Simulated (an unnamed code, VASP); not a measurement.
# PbO in two plane-wave programs

Aim: how closely do two programs agree when they are given the same cell, functional and k mesh? The cell is generated by rule, not measured, and may not be a known phase. The cell is taken from a series of runs on this material, whose earlier steps may have relaxed or scaled it; both programs get it as it stands.

Main program and level: unnamed code; plane waves, with VASP 6.6.1 beside it; relaxation of cell and atoms at PBEsol and zone-centre phonons at PBEsol.

The structure was built from a prototype and need not be the compound's stable phase.

## (1) The structure

Symmetry: I-42m, No. 121, tetragonal system. Conventional cell: a = 5.572 Å, b = 5.572 Å, c = 11.145 Å, α = 90.00°, β = 90.00°, γ = 90.00°. Pb has 4 O at 2.17 to 2.76 Å nearest. Nearest to O lie 4 Pb at 2.41 Å. Nearest to O lie 4 Pb at 2.17 to 2.76 Å. Farther neighbours and most contacts between anions are not listed.

## (2) the unnamed code: relaxation of cell and atoms, PBEsol

The unnamed code runs on its default PAW (the set named soft_2) files.

The relaxed volume is the usual yardstick between codes: its relative difference is about their pressure difference at one cell divided by the bulk modulus.

input.yaml reads:

```yaml
crystal:
  lattice:
    - [0.0, 0.0, -5.5724046872]
    - [5.5724046872, 0.0, 0.0]
    - [2.7862023436, -5.5724046872, -2.7862023436]
  atoms:
    - { symbol: Pb, position: [0.7568775471, 0.2568775471, 0.5] }
    - { symbol: Pb, position: [0.2431224529, 0.7431224529, 0.5] }
    - { symbol: Pb, position: [0.4931224529, 0.5068775471, 0.0] }
    - { symbol: Pb, position: [0.0068775471, -0.0068775471, 0.0] }
    - { symbol: O, position: [0.625, 0.625, 0.25] }
    - { symbol: O, position: [0.125, 0.125, 0.25] }
    - { symbol: O, position: [0.4288367216, 0.9288367216, 0.6423265567] }
    - { symbol: O, position: [0.8211632784, 0.3211632784, 0.8576734433] }
kpoints:
  mp_grid: { grid: [6, 6, 6] }
hamiltonian:
  xc: pbesol
scf:
  occupations: { method: fixed }
output:
  forces: true
  stress: true
  eigenvalues: true
relax:
  adjacent_minimum: "off"
  f_tol: 0.002
  max_steps: 120
  cell: { stress_tol: 0.03 }
```

Command:

```
$ dft run input.yaml --threads 4 --pin off --max-ram 7168MiB --backend cpu --events-out ev --progress --plain --runs-dir out
```

Numbers of over 12 decimals in the logs are rounded to 6 here.

Output:

```text
Engine: dft, x86_64-unknown-linux-gnu
Pseudopotentials: kind: paw
Pseudopotential: Pb, paw, valence charge 14, recommended cutoff 420 eV (normal), Pb.paw
Pseudopotential: O, paw, valence charge 6, recommended cutoff 420 eV (normal), O.paw
Functional definition: PBEsol
  exchange = pbesol_x
  correlation = pbesol_c
Crystal: 8 atoms, lattice volume = 173.033 Å³
Basis set: ecut = 420 eV, 3411 PW (Γ), exchange–correlation on 80×80×96 points (8 copies of the dense FFT grid, shifted against one another)
Bands: 48, of which v1, the nominal top of the filled ones, is band 40 counted from 1 (39 counted from 0)
Symmetry: 8 space group operations
Space group: I-42m (ITA 121), of the structure as read, at distance tolerance 5.6e-5 Å
k-points: 30 of 216 (time reversal used)
Non-local potential: Pb, projectors of the file, l = 0: 2, l = 1: 2, l = 2: 2, l = 3: 2
Non-local potential: O, projectors of the file, l = 0: 2, l = 1: 2, l = 2: 1
PAW form: soft (Blöchl's): semilocal exchange-correlation on the pseudo side does not see the compensation charge
PAW frozen core: Pb, regenerated for the run's functional, and the local potential with it (the file was generated under x = pbe(κ = 0.804, μ = 0.219515), c = pbe(β = 0.066725))
PAW frozen core: O, regenerated for the run's functional, and the local potential with it (the file was generated under x = pbe(κ = 0.804, μ = 0.219515), c = pbe(β = 0.066725))
PAW one-centre angular grid: Pb, 590 points (default); XC on 64 Gauss nodes
PAW one-centre angular grid: O, 110 points (default); XC on 64 Gauss nodes
Initial density: superposition of atomic densities (neutral atoms: chi_scale 0, normalization atom), corrected by the library's trained network
Initial wavefunctions: pseudopotential atomic-orbital guess
Functional: x = pbesol(κ = 0.804, μ = 0.123457), c = pbesol(β = 0.046)
SCF iter   1: F=—  HF=-49260.156985 eV  |F-HF|=—  |Δ(HF+E_count)|=         —  Δρ=1.73e-2  dr2=5.18e-1  ethr=1.77e-3  ⟨swp⟩=5.0  Hψ=5656  notcnv=0  defer=177
preconditioner: auto → Resta (q_TF=auto, 2.399 Å⁻¹)  ε∞=3.9  [insulator: Δε(μ)=0.308 eV  Ē_g=14.725 eV  n_scr=36 (ndim 8)  ℏωp=25.2 eV  f_vac=0.060  ε∞_Penn≈3.9]
SCF iter   2: F=—  HF=-49260.085444 eV  |F-HF|=—  |Δ(HF+E_count)|=   7.15e-2  Δρ=9.79e-3  dr2=1.35e-1  ethr=6.47e-4  ⟨swp⟩=2.5  Hψ=2898  notcnv=0  defer=177
SCF iter   3: F=—  HF=-49260.059181 eV  |F-HF|=—  |Δ(HF+E_count)|=   2.63e-2  Δρ=1.56e-3  dr2=3.45e-3  ethr=1.69e-4  ⟨swp⟩=2.1  Hψ=1787  notcnv=0  defer=180
SCF iter   4: F=—  HF=-49260.059564 eV  |F-HF|=—  |Δ(HF+E_count)|=   3.83e-4  Δρ=1.24e-3  dr2=2.86e-3  ethr=4.31e-6  ⟨swp⟩=3.5  Hψ=2819  notcnv=0  defer=180
SCF iter   5: F=—  HF=-49260.059309 eV  |F-HF|=—  |Δ(HF+E_count)|=   2.55e-4  Δρ=2.52e-4  dr2=1.69e-4  ethr=3.57e-6  ⟨swp⟩=2.0  Hψ=1760  notcnv=0  defer=180
SCF iter   6: F=—  HF=-49260.059408 eV  |F-HF|=—  |Δ(HF+E_count)|=   9.90e-5  Δρ=1.31e-4  dr2=3.81e-5  ethr=2.11e-7  ⟨swp⟩=2.0  Hψ=1851  notcnv=0  defer=180
SCF iter   7: F=—  HF=-49260.059438 eV  |F-HF|=—  |Δ(HF+E_count)|=   2.99e-5  Δρ=3.79e-5  dr2=3.19e-6  ethr=4.76e-8  ⟨swp⟩=2.0  Hψ=1712  notcnv=0  defer=178
SCF iter   8: F=—  HF=-49260.059438 eV  |F-HF|=—  |Δ(HF+E_count)|=   7.13e-7  Δρ=8.31e-6  dr2=1.50e-7  ethr=3.98e-9  ⟨swp⟩=2.0  Hψ=1783  notcnv=0  defer=178
SCF iter   9: F=-49260.059438 eV  HF=-49260.059438 eV  |F-HF|=2.09e-9  |Δ(HF+E_count)|=   1.23e-9  Δρ=1.45e-6  dr2=5.27e-9  ethr=1.25e-10  ⟨swp⟩=13.5  Hψ=8209  notcnv=0
SCF 1 converged in 9 iterations: F = -49260.059438 eV  dr2 = 5.27e-9
  greatest PAW one-centre occupation: 0.981 electrons in one spin orbital (limit 2), on the Pb atom at site 1 (counted from 0), in its partial waves of l = 2
relax step   1: F+E_penalty+E_count = -49260.05943841 eV  Δ(F+E_penalty+E_count) = +0.000e0 eV  max|allowed force component| = 4.877e-1 eV/Å  Δτ_max = 0.0000 Å  P = -0.043 GPa  Ω = 173.033 Å³  (9 SCF iters, dr2 threshold 1.00e-7 eV, accepted)
[...]
relax step  14: F+E_penalty+E_count = -49260.29500991 eV  Δ(F+E_penalty+E_count) = +1.983e-5 eV  max|allowed force component| = 6.822e-4 eV/Å  Δτ_max = 0.0009 Å  P = +0.002 GPa  Ω = 171.162 Å³  energy of the carried Pulay correction = -1.694e-4 eV  (6 SCF iters, dr2 threshold 1.82e-8 eV, accepted)
[...]
relax step  15: F+E_penalty+E_count = -49260.29515382 eV  Δ(F+E_penalty+E_count) = -1.439e-4 eV  max|allowed force component| = 6.808e-4 eV/Å  Δτ_max = 0.0000 Å  P = +0.002 GPa  Ω = 171.162 Å³  stress off target by 1.94e-2 GPa  SCF on the basis re-selected at this cell (its energy is not comparable with the rows above)  (7 SCF iters)
basis re-selected at this cell: Δ(F+E_penalty+E_count) = -1.439e-4 eV, ΔP = +0.000 GPa vs the last step (what re-selecting the basis moved, of the pressure what is left beyond the Pulay correction that the steps carried, after the strain that the cell walked since its last selection, with what the two solves' SCF thresholds leave and, on support functions, any second-order correction that the steps lacked; it is no m [...]
SCF converged after 7 iterations
Free energy (F): -49260.295154 eV
Harris-Foulkes:  -49260.295154 eV  (|F-HF|=0.00e0)
Internal energy: -49260.295154 eV  (E = F + TS)
E sigma→0 (E₀):  -49260.295154 eV
Fermi energy:    7.590088 eV
--- Per-component energies (eV) ---
  E_band       = -289.353227
  E_kinetic    = 1846.500073
  E_local      = -6142.551203  (includes V_loc(G=0)·N_el)
  E_nonlocal   = 1603.628896
  E_hartree    = 2391.064744
  E_xc         = -1166.393263
  E_vxc        = -902.965893  (∫ρ·V_xc dr)
  E_paw        = -41627.026806  (= ΣΔE_a)
  E_vpaw       = -1476.104102  (= ΣTr[D̂ρ^β])
  E_aug_tail   = 0.009633  (compensation charges beyond the density's cutoff)
  E_ewald      = -6165.916846
  E_core_change = 0.389618  (= ΣΔE_core)
  E_smearing   = -0.000000  (= −TS)
  E_closure    = 0.000000  (closes the sum)
  Σ components = -49260.295154   (vs F -49260.295154, Δ=0.00e0)
--- Forces (eV/Å), atoms counted from 1 ---
  atom   1  Pb     0.00008011    -0.00068077    -0.00008011
  atom   2  Pb    -0.00008011    -0.00068077     0.00008011
  atom   3  Pb     0.00008011     0.00068077     0.00008011
  atom   4  Pb    -0.00008011     0.00068077    -0.00008011
  atom   5  O     -0.00000000    -0.00000000    -0.00000000
  atom   6  O      0.00000000     0.00000000     0.00000000
  atom   7  O     -0.00000000     0.00017542     0.00000000
  atom   8  O     -0.00000000    -0.00017542     0.00000000
  max |Σ_I F_I| component: 1.65e-17 eV/Å
--- Stress (GPa, compression-positive) ---
       -0.006133      -0.000000      -0.000000
       -0.000000       0.019439       0.000000
       -0.000000       0.000000      -0.006133
  P = ⅓ Tr σ = 0.0024 GPa (0.024 kbar)
--- Band table (eV; the first three rows and the last of 30) ---
  k-point 0: bands = [... 36 lower, 5.7981, 6.7827, 7.5901, 7.5901, 8.0020, 10.4086, 10.4755, 10.7991, ... 4 higher]
  k-point 1: bands = [... 36 lower, 5.7487, 6.5901, 7.5634, 7.5634, 8.3242, 9.4719, 10.1383, 11.4335, ... 4 higher]
  k-point 2: bands = [... 36 lower, 5.8676, 6.3998, 7.5069, 7.5069, 8.7913, 9.0142, 9.5468, 11.3023, ... 4 higher]
  k-point 29: bands = [... 36 lower, 5.9058, 6.3417, 6.5741, 6.8374, 9.6874, 9.8144, 10.0982, 10.6027, ... 4 higher]
--- Relaxed structure (12 steps of the walk, 11 accepted, 3 SCFs on fresh bases) ---
  F+E_penalty+E_count = -49260.29515382 eV   max|allowed force component| = 6.808e-4 eV/Å   (the final SCF, on the basis selected at the relaxed cell)
  cell:  # Å, volume = 171.1621 Å³
    - [0.0, 0, -5.299686]
    - [5.299686, 0.0, 0.0]
    - [2.649843, -6.094069, -2.649843]
  atoms:
    - { symbol: Pb, position: [0.775508, 0.275508, 0.486693] }
    - { symbol: Pb, position: [0.237799, 0.737799, 0.486693] }
    - { symbol: Pb, position: [0.474492, 0.512201, 0.013307] }
    - { symbol: Pb, position: [0.012201, -0.025508, 0.013307] }
    - { symbol: O, position: [0.625000, 0.625000, 0.250000] }
    - { symbol: O, position: [0.125, 0.125, 0.250000] }
    - { symbol: O, position: [0.441956, 0.941956, 0.616088] }
    - { symbol: O, position: [0.808044, 0.308044, 0.883912] }
```

Wall time 46 s (4 threads of Intel Xeon 6975P-C (Granite Rapids), shared host); peak memory 0.65 GiB.

Reading the cycles: dr2 is the Hartree energy of the density residual (eV), the measure of convergence; HF is the Harris–Foulkes estimate of the energy, which meets the free energy F at convergence.

(Continued in part 2 of 2.)

[Lines on the potential files, build, host, timing and source positions are cut from VASP's logs without a mark.]

[Logs are printed without paths, hosts, clocks, repeated set-up lines and the standing remarks that a program may print on its own settings, such as how far it seeks lower states.]

[Hosts, paths, dates, database ids (printed as entryN), source tags and the programs' standing remarks are cut or masked in the printed files.]
